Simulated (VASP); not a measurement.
OSZICAR of a VASP run on ZrSe2 (space group P-3m1):

### OSZICAR
```
       N       E                     dE             d eps       ncg     rms          rms(c)
DAV:   1     0.144558087869E+03    0.14456E+03   -0.10345E+04   768   0.112E+03
DAV:   2    -0.146617389511E+02   -0.15922E+03   -0.15815E+03  1032   0.278E+02
DAV:   3    -0.221999956539E+02   -0.75383E+01   -0.75241E+01  1328   0.562E+01
DAV:   4    -0.223413751964E+02   -0.14138E+00   -0.14136E+00  1008   0.692E+00
DAV:   5    -0.223443653532E+02   -0.29902E-02   -0.29899E-02  1192   0.799E-01    0.145E+01
DAV:   6    -0.208805936826E+02    0.14638E+01   -0.68769E+00   928   0.140E+01    0.602E+00
DAV:   7    -0.207969651903E+02    0.83628E-01   -0.49790E-01   968   0.419E+00    0.266E+00
DAV:   8    -0.207902272646E+02    0.67379E-02   -0.90143E-02  1072   0.185E+00    0.524E-01
DAV:   9    -0.207901648944E+02    0.62370E-04   -0.96520E-03   960   0.787E-01    0.210E-01
DAV:  10    -0.207902823828E+02   -0.11749E-03   -0.75904E-04  1192   0.226E-01    0.797E-02
DAV:  11    -0.207902620923E+02    0.20290E-04   -0.23462E-05   984   0.383E-02    0.221E-02
DAV:  12    -0.207902670809E+02   -0.49886E-05   -0.16529E-05   960   0.289E-02    0.596E-03
DAV:  13    -0.207902672848E+02   -0.20391E-06   -0.60654E-07   696   0.521E-03
   1 F= -.20790267E+02 E0= -.20790065E+02  d E =-.207903E+02
```

**Question.** Which electronic solver shows in the log?

**Answer.** It is blocked Davidson (ALGO = Normal, or the opening steps of other solvers). The INCAR had ALGO = Normal.

**Question.** Can the final energy be trusted as converged?

**Answer.** The run converged. It stopped with EDIFF = 1E-6, NELM = 100, NSW = 60 and EDIFFG = -0.02 after 1 ionic step (PBEsol GGA, plane waves, VASP's PBE PAW potentials (set 64)). Without a dispersion term in the relaxation, distances and binding between the weakly bound layers, chains or molecules are unreliable, and so is what depends on them.

The structure comes from a measured ZrSe2 entry (P-3m1) of the Crystallography Open Database, whose conditions weren't checked. It was relaxed first. The start is the result of an earlier pass.
